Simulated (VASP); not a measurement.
# CaGaSnH (P1) in VASP: single point with r2SCAN

Aim: the single point of CaGaSnH with r2SCAN.

Program: VASP 6.6.1. These are calculated values, not measurements. Logs are shortened: lines on timing, memory, paths and dates and some standing lists are left out, and cuts for length are marked.

## (1) The cell of the first run

The typed cell holds 8 atoms: a = 7.759 Å, b = 4.512 Å, c = 5.004 Å, α = 89.78°, β = 90.19°, γ = 89.40°.

## (2) Single point, r2SCAN

POSCAR

```
CaGaSnH
1.0
    6.6994126000      3.9147094200     -0.0128871000
   -2.2357269600      3.9191945600      0.0086997000
   -0.0122272600      0.0043201800      5.0041522700
H Sn Ga Ca
2 2 2 2
Direct
    0.3303150000      0.9685210000      0.9982280000
    0.8430580000      0.5563720000      0.9848870000
    0.1636320000      0.5018670000      0.4461790000
    0.6667510000      0.9884040000      0.4816210000
    0.3278900000      0.0030700000      0.5938810000
    0.8456820000      0.4947730000      0.6277910000
    0.9931560000      0.0056260000      0.9525070000
    0.4885160000      0.4940470000      0.9613580000
```

INCAR.step1

```
SYSTEM = CaGaSnH
ALGO = Normal ; EDIFF = 1E-4
ENCUT = 520 ; GGA = PE
ISMEAR = -5 ; LASPH = .True.
LCHARG = .False. ; LREAL = .False.
LWAVE = .True. ; NELM = 100
PREC = Accurate ; SIGMA = 0.1464
```

INCAR.step2

```
SYSTEM = CaGaSnH
ALGO = Normal ; EDIFF = 1E-6
ENCUT = 520 ; ISIF = 2
ISMEAR = 0 ; ISTART = 1
LASPH = .True. ; LCHARG = .False.
LMIXTAU = .True. ; LORBIT = 11
LREAL = .False. ; LWAVE = .False.
METAGGA = R2SCAN ; NELM = 100
PREC = Accurate ; SIGMA = 0.1464
```

KPOINTS

```
Automatic mesh
0
Gamma
  3 4 4
  0 0.5 0.5
```

Potentials or basis: VASP PAW PBE potentials, release 64 (H, Sn_d, Ga_d, Ca_sv).

Command:

```
$ cat potpaw_PBE.64/H/POTCAR potpaw_PBE.64/Sn_d/POTCAR potpaw_PBE.64/Ga_d/POTCAR potpaw_PBE.64/Ca_sv/POTCAR > POTCAR
$ cp INCAR.step1 INCAR
$ mpirun -np 1 vasp_std > vasp.out
$ cp INCAR.step2 INCAR
$ mpirun -np 1 vasp_std > vasp.out
```

OUTCAR:

```text
SYSTEM = CaGaSnH
   EDIFF = 1E-6
   ENCUT = 520
   ISIF = 2
   ISMEAR = 0
   ISTART = 1
   LASPH = .True.
   LORBIT = 11
   LREAL = .False.
   METAGGA = R2SCAN
   NELM = 100
   PREC = Accurate

 ion  position               nearest neighbor table
   1  0.330  0.969  0.998-
   2  0.843  0.556  0.985-   6 1.81
   3  0.164  0.502  0.446-   6 2.63   5 2.68   5 2.71
   4  0.667  0.988  0.482-   5 2.69   6 2.71   6 2.78   7 3.46
   5  0.328  0.003  0.594-   3 2.68   4 2.69   3 2.71
   6  0.846  0.495  0.628-   2 1.81   3 2.63   4 2.71   4 2.78   7 2.95
   7  0.993  0.006  0.953-   6 2.95   4 3.46
   8  0.489  0.494  0.961-

  LATTYP: Found a triclinic cell.
 ALAT       =     6.7249341042
 B/A-ratio  =     0.6709440615
 C/A-ratio  =     1.8861631451
 COS(alpha) =     0.0032976495
 COS(beta)  =     0.5908664800
 COS(gamma) =     0.6680504029

  Lattice vectors:

 A1 = (  -2.2234997000,   3.9148743800,  -4.9954525700)
 A2 = (  -2.2357269600,   3.9191945600,   0.0086997000)
 A3 = (   6.7238671200,   3.9060690600, -10.0211916400)

Analysis of symmetry for initial positions (statically):
=====================================================================
 Subroutine PRICEL returns:
 Original cell was already a primitive cell.

 Routine SETGRP: Setting up the symmetry group for a
 triclinic supercell.

 Subroutine GETGRP returns: Found  1 space group operations
 (whereof  1 operations were pure point group operations)
 out of a pool of  2 trial point group operations.

The static configuration has the point symmetry C_1 .

Analysis of symmetry for dynamics (positions and initial velocities):
=====================================================================
 Subroutine PRICEL returns:
 Original cell was already a primitive cell.

 Routine SETGRP: Setting up the symmetry group for a
 triclinic supercell.

 Subroutine GETGRP returns: Found  1 space group operations
 (whereof  1 operations were pure point group operations)
 out of a pool of  2 trial point group operations.

The dynamic configuration has the point symmetry C_1 .

 Subroutine INISYM returns: Found  1 space group operations
 (whereof  1 operations are pure point group operations),
 and found     1 'primitive' translations

----------------------------------------------------------------------------------------

                                     Primitive cell

  volume of cell :     175.1868

  direct lattice vectors                    reciprocal lattice vectors
     6.699412600  3.914709420 -0.012887100     0.111950254  0.063862178  0.000218408
    -2.235726960  3.919194560  0.008699700    -0.111822670  0.191365559 -0.000438440
    -0.012227260  0.004320180  5.004152270     0.000482707 -0.000168225  0.199835372

  length of vectors
     7.759332774  4.512054601  5.004169073     0.128884774  0.221642231  0.199836026

  position of ions in fractional coordinates (direct lattice)
     0.330315000  0.968521000  0.998228000
     0.843058000  0.556372000  0.984887000
     0.163632000  0.501867000  0.446179000
     0.666751000  0.988404000  0.481621000
     0.327890000  0.003070000  0.593881000
     0.845682000  0.494773000  0.627791000
     0.993156000  0.005626000  0.952507000
     0.488516000  0.494047000  0.961358000

  ion indices of the primitive-cell ions
   primitive index   ion index
                 1           1
                 2           2
                 3           3
                 4           4
                 5           5
                 6           6
                 7           7
                 8           8

----------------------------------------------------------------------------------------

 KPOINTS: Automatic mesh

Automatic generation of k-mesh.
 Grid dimensions read from file:
 generate k-points for:    3    4    4

 Generating k-lattice:

  Cartesian coordinates                     Fractional coordinates (reciprocal lattice)
     0.037316751  0.021287393  0.000072803     0.333333333  0.000000000  0.000000000
    -0.027955668  0.047841390 -0.000109610     0.000000000  0.250000000  0.000000000
     0.000120677 -0.000042056  0.049958843     0.000000000  0.000000000  0.250000000

  Length of vectors
     0.042961591  0.055410558  0.049959006

  Shift w.r.t. Gamma in fractional coordinates (k-lattice)
     0.000000000  0.500000000  0.500000000

 Subroutine IBZKPT returns following result:
 ===========================================

 Found     24 irreducible k-points:

 Following reciprocal coordinates:
            Coordinates               Weight
 -0.000000  0.125000  0.125000      2.000000
  0.333333  0.125000  0.125000      2.000000
 -0.333333  0.125000  0.125000      2.000000
 -0.000000  0.375000  0.125000      2.000000
  0.333333  0.375000  0.125000      2.000000
 -0.333333  0.375000  0.125000      2.000000
[... 16 lines left out ...]
  0.333333 -0.125000  0.375000      2.000000
 -0.333333 -0.125000  0.375000      2.000000
   k-points           NKPTS =     24   k-points in BZ     NKDIM =     24   number of bands    NBANDS=     45
   number of dos      NEDOS =    301   number of ions     NIONS =      8
   total plane-waves  NPLWV =  86400
   dimension x,y,z NGX =    60 NGY =   36 NGZ =   40
   dimension x,y,z NGXF=   120 NGYF=   72 NGZF=   80
   ions per type =               2   2   2   2
   NGX,Y,Z   is equivalent  to a cutoff of  12.86, 13.26, 13.29 a.u.
   NGXF,Y,Z  is equivalent  to a cutoff of  25.71, 26.53, 26.58 a.u.
 SYSTEM =  CaGaSnH
   PREC   = accura    normal or accurate (medium, high low for compatibility)
   ISTART =      1    job   : 0-new  1-cont  2-samecut
   ICHARG =      0    charge: 1-file 2-atom 10-const
   ISPIN  =      1    spin polarized calculation?
   LNONCOLLINEAR =      F non collinear calculations
   LSORBIT =      F    spin-orbit coupling
   LASPH  =      T    aspherical Exc in radial PAW
   ENCUT  =  520.0 eV  38.22 Ry    6.18 a.u.  14.43  8.39  9.30*2*pi/ulx,y,z
   NELM   =    100;   NELMIN=  2; NELMDL=  0     # of ELM steps
   EDIFF  = 0.1E-05   stopping-criterion for ELM
   LREAL  =      F    real-space projection
   EDIFFG = 0.1E-04   stopping-criterion for IOM
   NSW    =      0    number of steps for IOM
   IBRION =     -1    ionic relax: 0-MD 1-quasi-New 2-CG
   NFREE  =      0    steps in history (QN), initial steepest desc. (CG)
   ISIF   =      2    stress and relaxation
   ISYM   =      2    0-nonsym 1-usesym 2-fastsym
   POTIM  = 0.5000    time-step for ionic-motion
   TEBEG  =    0.0;   TEEND  =   0.0 temperature during run
   PSTRESS=    0.0 pullay stress
   NELECT =      76.0000    total number of electrons
   NUPDOWN=      -1.0000    fix difference up-down
   EMIN   =  10.00;   EMAX   =-10.00  energy-range for DOS
   EFERMI =   0.00;   METHOD = LEGACY
   ISMEAR =     0;   SIGMA  =   0.15  broadening in eV -4-tet -1-fermi 0-gaus
   EFERMI_NEDOS =   21; number of points for ismear=-14 and -15
   IALGO  =     38    algorithm
   IMIX   =      4    mixing-type and parameters
     AMIX     =   0.40;   BMIX     =  1.00
     AMIX_MAG =   1.60;   BMIX_MAG =  1.00
  volume/ion in A,a.u.               =      21.90       147.78
  Fermi-wavevector in a.u.,A,eV,Ry     =   1.239307  2.341951 20.896940  1.535882
  Thomas-Fermi vector in A             =   2.373796
   LORBIT       =     11    0 simple, 1 ext, 2 COOP (PROOUT), +10 PAW based schemes
   METAGGA = R2SCAN    functional components
   LHFCALC =     F    Hartree Fock is set to
   AEXX    =    0.0000 exact exchange contribution
   IVDW    =     0    specifies the selected vdW correction
   LEPSILON=     F    determine dielectric tensor
   LRPA    =     F    only Hartree local field effects (RPA)
 non-spin polarized calculation
 Gauss-broadening in eV      SIGMA  =   0.15
  energy-cutoff  :      520.00
  volume of cell :      175.19
 maximum number of plane-waves:      4734
 NGX is ok and might be reduce to    60
   NGX = 29   NGY = 17   NGZ = 19

 number of electron      76.0000003 magnetization

 Free energy of the ion-electron system (eV)
  ---------------------------------------------------
  ext. energy  EPLUGINS =         0.00000000
  ---------------------------------------------------
  free energy    TOTEN  =       -96.43029882 eV

  energy without entropy =      -96.43029316  energy(sigma->0) =      -96.43029599

 E-fermi :   4.6370     XC(G=0): -10.0027

 val. band max:        4.2458144188   @ k =   0.0000  -0.1250   0.3750
 cond. band min:       5.0274007177   @ k =  -0.3333   0.3750   0.1250
 fundamental gap:      0.7815862989
 Fermi energy:         4.6370182323

 k-point     1 :      -0.0000    0.1250    0.1250
  band No.  band energies     occupation
      1     -39.1671      2.00000
      2     -39.0347      2.00000
      3     -19.3212      2.00000
      4     -19.2782      2.00000
      5     -19.2383      2.00000
      6     -19.2071      2.00000
[... 37 lines left out ...]
     44       7.2633      0.00000
     45       7.6952      0.00000

 k-point     2 :       0.3333    0.1250    0.1250
  band No.  band energies     occupation
      1     -39.1671      2.00000
      2     -39.0347      2.00000
      3     -19.3212      2.00000
      4     -19.2774      2.00000
      5     -19.2384      2.00000
      6     -19.2071      2.00000
[... 37 lines left out ...]
     44       7.3641      0.00000
     45       7.6488      0.00000

 k-point     3 :      -0.3333    0.1250    0.1250
  band No.  band energies     occupation
      1     -39.1671      2.00000
      2     -39.0347      2.00000
      3     -19.3212      2.00000
      4     -19.2775      2.00000
      5     -19.2380      2.00000
      6     -19.2071      2.00000
[... 37 lines left out ...]
     44       7.3055      0.00000
     45       7.6169      0.00000

 k-point     4 :      -0.0000    0.3750    0.1250
  band No.  band energies     occupation
      1     -39.1667      2.00000
      2     -39.0341      2.00000
      3     -19.3202      2.00000
      4     -19.2776      2.00000
      5     -19.2503      2.00000
      6     -19.2060      2.00000
[... 901 lines left out ...]
     44       7.3264      0.00000
     45       7.6322      0.00000

 k-point    23 :       0.3333   -0.1250    0.3750
  band No.  band energies     occupation
      1     -39.1670      2.00000
      2     -39.0346      2.00000
      3     -19.3247      2.00000
      4     -19.2772      2.00000
      5     -19.2379      2.00000
      6     -19.2109      2.00000
[... 37 lines left out ...]
     44       7.6273      0.00000
     45       7.7900      0.00000

 k-point    24 :      -0.3333   -0.1250    0.3750
  band No.  band energies     occupation
      1     -39.1670      2.00000
      2     -39.0346      2.00000
      3     -19.3247      2.00000
      4     -19.2771      2.00000
      5     -19.2383      2.00000
      6     -19.2109      2.00000
[... 37 lines left out ...]
     44       7.4404      0.00000
     45       7.7708      0.00000

------------------------ aborting loop because EDIFF is reached ----------------------------------------

  FORCE on cell =-STRESS in cart. coord.  units (eV):
  Direction    XX          YY          ZZ          XY          YZ          ZX
  --------------------------------------------------------------------------------------
  -------------------------------------------------------------------------------------
  Total       -3.1123935     -4.9157227     -1.9079991      0.1043443     -0.5370094      0.5397406
  in kB      -28.4645065    -44.9569182    -17.4496739      0.9542847     -4.9112384      4.9362168
  external PRESSURE =     -30.2903662 kB  Pullay stress =       0.0000000 kB

 VOLUME and BASIS-vectors are now :
 -----------------------------------------------------------------------------
  energy-cutoff  :      520.00
  volume of cell :      175.19
      direct lattice vectors                 reciprocal lattice vectors
     6.699412600  3.914709420 -0.012887100     0.111950254  0.063862178  0.000218408
    -2.235726960  3.919194560  0.008699700    -0.111822670  0.191365559 -0.000438440
    -0.012227260  0.004320180  5.004152270     0.000482707 -0.000168225  0.199835372

 POSITION                                       TOTAL-FORCE (eV/Angst)
 -----------------------------------------------------------------------------------
      0.03536      5.09322      4.99945        -0.161371      0.120284     -0.872707
      4.39206      5.48511      4.92250         0.244606     -0.360495     -0.541363
     -0.03125      2.60941      2.23501         0.134778      0.115200     -0.256736
      2.25115      6.48596      2.41011        -0.005878      0.421257     -0.588191
      2.18255      1.29819      2.96767         0.277860     -0.118872      0.743191
      4.55172      5.25242      3.13497        -0.865178     -0.290042      0.187472
      6.62934      3.91408      4.75374         0.303126      0.031241      0.828988
      2.15646      3.85282      4.80878         0.072059      0.081428      0.499346
 -----------------------------------------------------------------------------------
    total drift:                               -0.015113     -0.002296      0.000546

  FREE ENERGIE OF THE ION-ELECTRON SYSTEM (eV)
  ---------------------------------------------------
  free  energy   TOTEN  =       -96.4302988192 eV

  energy  without entropy=      -96.4302931582  energy(sigma->0) =      -96.43029599

 total charge

# of ion       s       p       d       tot
------------------------------------------
    1        0.493   0.005   0.000   0.498
    2        0.512   0.007   0.000   0.519
    3        1.123   1.338   9.944  12.406
    4        1.112   1.320   9.939  12.370
    5        0.903   0.752   9.952  11.608
    6        0.893   0.810   9.957  11.661
    7        2.021   5.838   0.225   8.084
    8        2.018   5.835   0.206   8.059
--------------------------------------------------
tot          9.075  15.905  40.223  65.204
```

Wall time 10 min (1 thread of Intel Xeon Platinum 8259CL at 2.50GHz (Skylake/Cascade Lake), shared host); peak memory 0.43 GiB.

What came out:

| Item | Value |
| --- | --- |
| Free energy | -96.4303 eV |
| Pressure | -3.0 GPa |
| Largest force | 0.932 eV/Å |
| Band gap on the k mesh | 0.78 eV (least direct gap 1.36 eV) |
| Valence electrons inside the program's atomic spheres | H 0.50, 0.52; Sn 12.41, 12.37; Ga 11.61, 11.66; Ca 8.08, 8.06 |

Forces on the atoms (eV/Å):
```
H   -0.161  0.120 -0.873
H    0.245 -0.360 -0.541
Sn   0.135  0.115 -0.257
Sn  -0.006  0.421 -0.588
Ga   0.278 -0.119  0.743
Ga  -0.865 -0.290  0.187
Ca   0.303  0.031  0.829
Ca   0.072  0.081  0.499
```

Levels at points of the mesh, in eV from the valence-band top:
```csv
k point,band 35,band 36,band 37,band 38,band 39,band 40,band 41,band 42
"(0.00, 0.12, 0.12)",-1.70,-0.83,-0.74,-0.52,1.35,1.74,1.97,2.20
```

Caveat: the cell stands under tension; the PAW data sets were made with another functional, which shifts forces and pressure a little; spin-orbit coupling is left out, which moves the levels of the heavy elements; a shifted mesh leaves out Γ, where band edges can lie.
